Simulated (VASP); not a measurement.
# CePb (I4_1/amd) in VASP: single point with PBE

Aim: the single point of CePb with PBE.

Everything below comes from runs of VASP 6.6.1. Logs are shortened: lines on timing, memory, paths and dates and some standing lists are left out, and cuts for length are marked.

**1. Starting point**

The structure is tetragonal, space group I4_1/amd (No. 141). Conventional cell: a = 4.721 Å, b = 4.721 Å, c = 10.844 Å, α = 90.00°, β = 90.00°, γ = 90.00°. Pb (site symmetry -4m2) has 8 Ce at 3.34 to 3.59 Å and 4 Pb at 3.59 Å as nearest neighbours. Ce (site symmetry -4m2) is surrounded by 8 Pb at 3.34 to 3.59 Å and 4 Ce at 3.59 Å.

The cell was built by a generator and needn't be a form met in nature.

**2. Single point, PBE**

The input, INCAR:

```
  PREC = Accurate
  ENCUT = 520
  EDIFF = 1E-6
  ISMEAR = 1
  SIGMA = 0.028
  LREAL = False
  LASPH = True
  NELM = 80
  ALGO = Fast
  ISIF = 2
  LWAVE = False
  LCHARG = False
  GGA = PE
  NBANDS = 34
```

The input, KPOINTS:

```
regular mesh
0
Gamma
  6 6 6
```

The input, POSCAR:

```
CePb
1.0
    0.0000000000      4.7210450000      0.0000000000
    4.7210450000      0.0000000000      0.0000000000
    2.3605220000      2.3605220000     -5.4221390000
Pb Ce
2 2
Direct
    0.5000000000      0.5000000000      0.0000000000
    0.2500000000      0.7500000000      0.5000000000
    0.0000000000      0.0000000000      0.0000000000
    0.7500000000      0.2500000000      0.5000000000
```

Potentials or basis: VASP PAW PBE potentials, release 64 (Pb_d, Ce).

Command:

```console
cat potpaw_PBE.64/Pb_d/POTCAR potpaw_PBE.64/Ce/POTCAR > POTCAR
mpirun -np 1 vasp_std > vasp.out
```

OUTCAR:

```text
PREC = Accurate
   ENCUT = 520
   EDIFF = 1E-6
   ISMEAR = 1
   LREAL = False
   LASPH = True
   NELM = 80
   ISIF = 2
   GGA = PE

 ion  position               nearest neighbor table
   1  0.500  0.500  0.000-   3 3.34   3 3.34   3 3.34   3 3.34   4 3.59   2 3.59   4 3.59   2 3.59
                             4 3.59   2 3.59   4 3.59   2 3.59
   2  0.250  0.750  0.500-   4 3.34   4 3.34   4 3.34   4 3.34   3 3.59   3 3.59   1 3.59   1 3.59
                             1 3.59   1 3.59   3 3.59   3 3.59
   3  0.000  0.000  0.000-   1 3.34   1 3.34   1 3.34   1 3.34   2 3.59   2 3.59   2 3.59   2 3.59

   4  0.750  0.250  0.500-   2 3.34   2 3.34   2 3.34   2 3.34   1 3.59   1 3.59   1 3.59   1 3.59

  LATTYP: Found a body centered tetragonal cell.
 ALAT       =     4.7210450000
 C/A-ratio  =     2.2970079718

  Lattice vectors:

 A1 = (  -2.3605220000,   2.3605230000,   5.4221390000)
 A2 = (   2.3605230000,  -2.3605220000,   5.4221390000)
 A3 = (   2.3605220000,   2.3605220000,  -5.4221390000)

Analysis of symmetry for initial positions (statically):
=====================================================================
 Subroutine PRICEL returns:
 Original cell was already a primitive cell.

 Routine SETGRP: Setting up the symmetry group for a
 body centered tetragonal supercell.

 Subroutine GETGRP returns: Found 16 space group operations
 (whereof  8 operations were pure point group operations)
 out of a pool of 16 trial point group operations.

The static configuration has the point symmetry D_2d.
 The point group associated with its full space group is D_4h.

Analysis of symmetry for dynamics (positions and initial velocities):
=====================================================================
 Subroutine PRICEL returns:
 Original cell was already a primitive cell.

 Routine SETGRP: Setting up the symmetry group for a
 body centered tetragonal supercell.

 Subroutine GETGRP returns: Found 16 space group operations
 (whereof  8 operations were pure point group operations)
 out of a pool of 16 trial point group operations.

The dynamic configuration has the point symmetry D_2d.
 The point group associated with its full space group is D_4h.

 Subroutine INISYM returns: Found 16 space group operations
 (whereof  8 operations are pure point group operations),
 and found     1 'primitive' translations

----------------------------------------------------------------------------------------

                                     Primitive cell

  volume of cell :     120.8501

  direct lattice vectors                    reciprocal lattice vectors
     0.000000000  4.721045000  0.000000000     0.000000000  0.211817511  0.092214511
     4.721045000  0.000000000  0.000000000     0.211817511  0.000000000  0.092214511
     2.360522000  2.360522000 -5.422139000     0.000000000  0.000000000 -0.184429060

  length of vectors
     4.721045000  4.721045000  6.367395037     0.231019856  0.231019856  0.184429060

  position of ions in fractional coordinates (direct lattice)
     0.500000000  0.500000000  0.000000000
     0.250000000  0.750000000  0.500000000
     0.000000000  0.000000000  0.000000000
     0.750000000  0.250000000  0.500000000

  ion indices of the primitive-cell ions
   primitive index   ion index
                 1           1
                 2           2
                 3           3
                 4           4

----------------------------------------------------------------------------------------

 KPOINTS: regular mesh

Automatic generation of k-mesh.
 Grid dimensions read from file:
 generate k-points for:    6    6    6

 Generating k-lattice:

  Cartesian coordinates                     Fractional coordinates (reciprocal lattice)
     0.000000000  0.035302918  0.015369085     0.166666667  0.000000000 -0.000000000
     0.035302918  0.000000000  0.015369085     0.000000000  0.166666667 -0.000000000
     0.000000000  0.000000000 -0.030738177     0.000000000  0.000000000  0.166666667

  Length of vectors
     0.038503309  0.038503309  0.030738177

  Shift w.r.t. Gamma in fractional coordinates (k-lattice)
     0.000000000  0.000000000  0.000000000

 Subroutine IBZKPT returns following result:
 ===========================================

 Found     30 irreducible k-points:

 Following reciprocal coordinates:
            Coordinates               Weight
  0.000000  0.000000  0.000000      1.000000
  0.166667  0.000000 -0.000000      8.000000
  0.333333  0.000000 -0.000000      8.000000
  0.500000  0.000000 -0.000000      4.000000
  0.166667  0.166667 -0.000000      8.000000
  0.333333  0.166667 -0.000000     16.000000
[... 16 lines left out ...]
 -0.333333 -0.333333  0.166667      4.000000
 -0.166667 -0.333333  0.166667     16.000000
 [... further k-points ...]
   k-points           NKPTS =     30   k-points in BZ     NKDIM =     30   number of bands    NBANDS=     34
   number of dos      NEDOS =    301   number of ions     NIONS =      4
   total plane-waves  NPLWV =  62208
   dimension x,y,z NGX =    36 NGY =   36 NGZ =   48
   dimension x,y,z NGXF=    72 NGYF=   72 NGZF=   96
   ions per type =               2   2
   NGX,Y,Z   is equivalent  to a cutoff of  12.68, 12.68, 12.53 a.u.
   NGXF,Y,Z  is equivalent  to a cutoff of  25.35, 25.35, 25.06 a.u.
 SYSTEM =  unknown system
   PREC   = accura    normal or accurate (medium, high low for compatibility)
   ISTART =      0    job   : 0-new  1-cont  2-samecut
   ICHARG =      2    charge: 1-file 2-atom 10-const
   ISPIN  =      1    spin polarized calculation?
   LNONCOLLINEAR =      F non collinear calculations
   LSORBIT =      F    spin-orbit coupling
   LASPH  =      T    aspherical Exc in radial PAW
   ENCUT  =  520.0 eV  38.22 Ry    6.18 a.u.   8.78  8.78 11.84*2*pi/ulx,y,z
   NELM   =     80;   NELMIN=  2; NELMDL= -5     # of ELM steps
   EDIFF  = 0.1E-05   stopping-criterion for ELM
   LREAL  =      F    real-space projection
   EDIFFG = 0.1E-04   stopping-criterion for IOM
   NSW    =      0    number of steps for IOM
   IBRION =     -1    ionic relax: 0-MD 1-quasi-New 2-CG
   NFREE  =      0    steps in history (QN), initial steepest desc. (CG)
   ISIF   =      2    stress and relaxation
   ISYM   =      2    0-nonsym 1-usesym 2-fastsym
   POTIM  = 0.5000    time-step for ionic-motion
   TEBEG  =    0.0;   TEEND  =   0.0 temperature during run
   PSTRESS=    0.0 pullay stress
   NELECT =      52.0000    total number of electrons
   NUPDOWN=      -1.0000    fix difference up-down
   EMIN   =  10.00;   EMAX   =-10.00  energy-range for DOS
   EFERMI =   0.00;   METHOD = LEGACY
   ISMEAR =     1;   SIGMA  =   0.03  broadening in eV -4-tet -1-fermi 0-gaus
   EFERMI_NEDOS =   21; number of points for ismear=-14 and -15
   IALGO  =     68    algorithm
   IMIX   =      4    mixing-type and parameters
     AMIX     =   0.40;   BMIX     =  1.00
     AMIX_MAG =   1.60;   BMIX_MAG =  1.00
  volume/ion in A,a.u.               =      30.21       203.88
  Fermi-wavevector in a.u.,A,eV,Ry     =   1.235929  2.335568 20.783189  1.527521
  Thomas-Fermi vector in A             =   2.370559
   LORBIT       =      0    0 simple, 1 ext, 2 COOP (PROOUT), +10 PAW based schemes
   GGA     = PE    functional components
   LHFCALC =     F    Hartree Fock is set to
   AEXX    =    0.0000 exact exchange contribution
   IVDW    =     0    specifies the selected vdW correction
   LEPSILON=     F    determine dielectric tensor
   LRPA    =     F    only Hartree local field effects (RPA)
 non-spin polarized calculation
 RMM-DIIS sequential band-by-band and
 Methfessel and Paxton  Order N= 1 SIGMA  =   0.03
  energy-cutoff  :      520.00
  volume of cell :      120.85
 maximum number of plane-waves:      3288
   NGX = 17   NGY = 17   NGZ = 23

 number of electron      52.0000004 magnetization

 Free energy of the ion-electron system (eV)
  ---------------------------------------------------
  ext. energy  EPLUGINS =         0.00000000
  ---------------------------------------------------
  free energy    TOTEN  =       -20.40420195 eV

  energy without entropy =      -20.40436234  energy(sigma->0) =      -20.40425541

 E-fermi :   7.7066     XC(G=0): -10.4269

 val. band max:        7.7041848533   @ k =  -0.3333   0.1667   0.0000
 cond. band min:       7.7092256313   @ k =   0.0000   0.0000   0.5000
 fundamental gap:      0.0050407780
 Fermi energy:         7.7065924213

 k-point     1 :       0.0000    0.0000    0.0000
  band No.  band energies     occupation
      1     -27.2239      2.00000
      2     -27.0635      2.00000
      3     -10.4325      2.00000
      4     -10.0646      2.00000
      5     -10.0646      2.00000
      6      -9.8687      2.00000
[... 26 lines left out ...]
     33       8.1207     -0.00000
     34       8.2077     -0.00000

 k-point     2 :       0.1667    0.0000   -0.0000
  band No.  band energies     occupation
      1     -27.2151      2.00000
      2     -27.0708      2.00000
      3     -10.4257      2.00000
      4     -10.1262      2.00000
      5     -10.1128      2.00000
      6      -9.8839      2.00000
[... 26 lines left out ...]
     33       8.0510     -0.00000
     34       8.0908     -0.00000

 k-point     3 :       0.3333    0.0000   -0.0000
  band No.  band energies     occupation
      1     -27.1944      2.00000
      2     -27.0888      2.00000
      3     -10.4153      2.00000
      4     -10.2367      2.00000
      5     -10.1953      2.00000
      6      -9.9121      2.00000
[... 26 lines left out ...]
     33       8.0517     -0.00000
     34       8.1021     -0.00000

 k-point     4 :       0.5000    0.0000   -0.0000
  band No.  band energies     occupation
      1     -27.1807      2.00000
      2     -27.1011      2.00000
      3     -10.4098      2.00000
      4     -10.2901      2.00000
      5     -10.2318      2.00000
      6      -9.9274      2.00000
[... 26 lines left out ...]
     33       8.0339     -0.00000
     34       8.0875     -0.00000

 k-point     5 :       0.1667    0.1667   -0.0000
  band No.  band energies     occupation
      1     -27.2024      2.00000
      2     -27.0824      2.00000
      3     -10.3942      2.00000
      4     -10.1788      2.00000
      5     -10.1615      2.00000
      6      -9.9234      2.00000
[... 621 lines left out ...]
 k-point    22 :      -0.1667    0.5000    0.1667
  band No.  band energies     occupation
      1     -27.1749      2.00000
      2     -27.1058      2.00000
      3     -10.4349      2.00000
      4     -10.2665      2.00000
      5     -10.1576      2.00000
      6      -9.9982      2.00000
[... 26 lines left out ...]
     33       8.0684     -0.00000
     34       8.1002     -0.00000

 k-point    23 :      -0.3333   -0.3333    0.1667
  band No.  band energies     occupation
      1     -27.1400      2.00000
      2     -27.1400      2.00000
      3     -10.3528      2.00000
      4     -10.3528      2.00000
      5     -10.0194      2.00000
      6     -10.0194      2.00000
[... 26 lines left out ...]
     33       7.9942     -0.00000
     34       8.1138     -0.00000

 k-point    24 :      -0.1667   -0.3333    0.1667
  band No.  band energies     occupation
      1     -27.1611      2.00000
      2     -27.1213      2.00000
      3     -10.3752      2.00000
      4     -10.2875      2.00000
      5     -10.1089      2.00000
      6      -9.9463      2.00000
[... 26 lines left out ...]
     33       7.9683     -0.00000
     34       8.0278     -0.00000

 [... further k-points ...]
[... 5 lines left out ...]
  --------------------------------------------------------------------------------------
  -------------------------------------------------------------------------------------
  Total       -1.7756536     -1.7756536      0.2489842      0.0000000      0.0000000      0.0000000
  in kB      -23.5408368    -23.5408368      3.3009231      0.0000000      0.0000003      0.0000003
  external PRESSURE =     -14.5935835 kB  Pullay stress =       0.0000000 kB

 VOLUME and BASIS-vectors are now :
 -----------------------------------------------------------------------------
  energy-cutoff  :      520.00
  volume of cell :      120.85
      direct lattice vectors                 reciprocal lattice vectors
     0.000000000  4.721045000  0.000000000     0.000000000  0.211817511  0.092214511
     4.721045000  0.000000000  0.000000000     0.211817511  0.000000000  0.092214511
     2.360522000  2.360522000 -5.422139000     0.000000000  0.000000000 -0.184429060

 POSITION                                       TOTAL-FORCE (eV/Angst)
 -----------------------------------------------------------------------------------
      2.36052      2.36052      0.00000        -0.000000      0.000000      0.000000
      4.72104      2.36052     -2.71107         0.000000     -0.000000      0.000000
      0.00000      0.00000      0.00000        -0.000000     -0.000000      0.000000
      2.36052      4.72104     -2.71107        -0.000000      0.000000      0.000000
 -----------------------------------------------------------------------------------
    total drift:                                0.000000      0.000000     -0.000000

  FREE ENERGIE OF THE ION-ELECTRON SYSTEM (eV)
  ---------------------------------------------------
  free  energy   TOTEN  =       -20.4042019496 eV

  energy  without entropy=      -20.4043623428  energy(sigma->0) =      -20.40425541
```

Wall time 11 min (1 thread of Intel Xeon Platinum 8375C at 2.90GHz (Ice Lake), shared host); peak memory 0.33 GiB.

Results:

| Quantity | Value |
| --- | --- |
| Free energy | -20.4042 eV |
| Pressure | -1.5 GPa |
| Band gap on the k mesh | none (metal or under the smearing width) |

Stress tensor (GPa, compression positive):
```
-2.35  0.00  0.00
 0.00 -2.35  0.00
 0.00  0.00  0.33
```

Levels at points of the mesh, in eV from the Fermi level:
| k point | band 22 | band 23 | band 24 | band 25 | band 26 | band 27 | band 28 | band 29 | band 30 | band 31 |
| --- | --- | --- | --- | --- | --- | --- | --- | --- | --- | --- |
| (0.00, 0.00, 0.00) | -0.84 | -0.84 | -0.56 | -0.32 | -0.32 | -0.06 | 0.07 | 0.07 | 0.08 | 0.31 |
| (0.50, 0.00, 0.00) | -2.83 | -1.99 | -1.41 | -0.93 | 0.05 | 0.08 | 0.09 | 0.09 | 0.11 | 0.21 |
| (0.50, 0.50, 0.00) | -1.99 | -1.34 | -1.34 | -0.14 | -0.14 | 0.03 | 0.03 | 0.21 | 0.21 | 0.24 |
| (0.00, 0.00, 0.50) | -1.19 | -0.90 | -0.90 | -0.06 | -0.06 | 0.00 | 0.00 | 0.03 | 0.03 | 0.18 |

Caveat: without U or exact exchange the f levels are misplaced, which can close gaps and shift moments and volumes.
